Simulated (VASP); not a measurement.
VASP runs on MgS (rock salt) share one base input (PBE GGA, plane waves, VASP's PBE PAW potentials (set 64)) and change the settings named in each case.

File POSCAR:
```
MgS
1
    0.0000000000     2.6520000000     2.6520000000
    2.6520000000     0.0000000000     2.6520000000
    2.6520000000     2.6520000000     0.0000000000
Mg S
1 1
Direct
  0.0000000000   0.0000000000   0.0000000000
  0.5000000000   0.5000000000   0.5000000000
```

KPOINTS:
```
Automatic mesh
0
Gamma
8 8 8
0 0 0
```

**INCAR**
```
! general
SYSTEM=MgS
PREC  =Accurate
ENCUT =400
LREAL =.False.
LASPH =.True.

! electronic loop
EDIFF =1E-6
NELM  =100
ALGO  =Normal

! smearing
ISMEAR=0
SIGMA =0.05

! functional
GGA   =PE

! ions
ISIF  =2

! output
LWAVE =.False.
LCHARG=.False.
```

POTCAR, in this order: Mg S (PBE.64 set). Program: vasp_std.

| change | pressure (GPa) | electronic steps |
|---|---|---|
| base run | -3.12 | 12 |
| NBANDS = 5 | -3.12 | 12 |
| NBANDS = 6 | -3.13 | 11 |
| NBANDS = 12 | -3.13 | 12 |
| NBANDS = 16 | -3.13 | 12 |

The compound is MgS in the rock salt structure. The cell was not relaxed at this level.
